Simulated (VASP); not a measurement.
OSZICAR of a VASP run on Y$_{2}$In (space group P6_3/mmc):

File OSZICAR:
```
       N       E                     dE             d eps       ncg     rms          rms(c)
DAV:   1     0.506102376045E+03    0.50610E+03   -0.24891E+04  1260   0.127E+03
DAV:   2     0.140236372670E+02   -0.49208E+03   -0.48214E+03  1344   0.383E+02
DAV:   3    -0.340336274854E+02   -0.48057E+02   -0.47019E+02  1872   0.116E+02
DAV:   4    -0.386179537695E+02   -0.45843E+01   -0.45280E+01  2056   0.279E+01
DAV:   5    -0.388510274689E+02   -0.23307E+00   -0.23260E+00  2008   0.542E+00    0.497E+01
DAV:   6    -0.371448384598E+02    0.17062E+01   -0.33195E+00  1402   0.681E+00    0.337E+01
DAV:   7    -0.370299933432E+02    0.11485E+00   -0.45396E+00  1716   0.923E+00    0.412E+00
DAV:   8    -0.368838618811E+02    0.14613E+00   -0.11261E+00  1476   0.433E+00    0.127E+00
DAV:   9    -0.368887519224E+02   -0.48900E-02   -0.71809E-02  1848   0.130E+00    0.603E-01
DAV:  10    -0.368880999314E+02    0.65199E-03   -0.35528E-03  1684   0.413E-01    0.260E-01
DAV:  11    -0.368879964969E+02    0.10343E-03   -0.95357E-04  1752   0.162E-01    0.690E-02
DAV:  12    -0.368879887474E+02    0.77495E-05   -0.16784E-04  1958   0.921E-02    0.279E-02
DAV:  13    -0.368879894253E+02   -0.67797E-06   -0.23161E-05  1616   0.215E-02    0.125E-02
DAV:  14    -0.368879890625E+02    0.36282E-06   -0.16028E-06  1116   0.110E-02
   1 F= -.36887989E+02 E0= -.36802380E+02  d E =-.171218E+00
```

Problem. Which electronic solver shows in the log?

Solution. It is blocked Davidson (ALGO = Normal, or the opening steps of other solvers). The INCAR had ALGO = Normal.

Problem. Can the final energy be trusted as converged?

Solution. The run converged. It stopped with EDIFF = 1E-6, NELM = 100 (LDA (Ceperley-Alder, Perdew-Zunger), plane waves, VASP's LDA PAW potentials (set 64)).

The structure comes from a measured Y2In entry of the Crystallography Open Database, whose conditions weren't checked. The cell was not relaxed at this level. The run is one of a series of settings (GGA removed, POTCAR Y_sv In_d (LDA.64 set) against the base run), some of them coarse on purpose.
